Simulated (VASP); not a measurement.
Energy against volume of EuS (rock salt). All values below come from PBE GGA with D4 dispersion, VASP's PBE PAW potentials (set 64) (plane waves; VASP 6.6.1). Run with 520 eV cut-off, 8×8×8 Γ-centred mesh, Gaussian smearing of 0.050 eV, potentials Eu_2 S.

The 4f electrons are frozen in the core of the lanthanide potential, so 4f levels, which can set the real gap, and their magnetism are missing.

```tsv
V (Å³/atom)	E (eV/atom)
23.762	-5.61992
24.497	-5.62457
25.232	-5.62063
25.967	-5.60941
```

### Question
Fit these four points and predict the energy of the run at 23.027 Å³/atom.

### Answer
A cubic in V^(−2/3), the third-order Birch-Murnaghan form, passes through the four points with V0 = 24.51 Å³/atom and B0 = 62 GPa, and gives -5.6051 eV/atom there. The run gave -5.6052 eV/atom, -0.1 meV/atom from the fit; all five points give B0 = 62 GPa.

The compound is EuS in the rock salt structure. It was relaxed first, which changed the volume by -8 %.
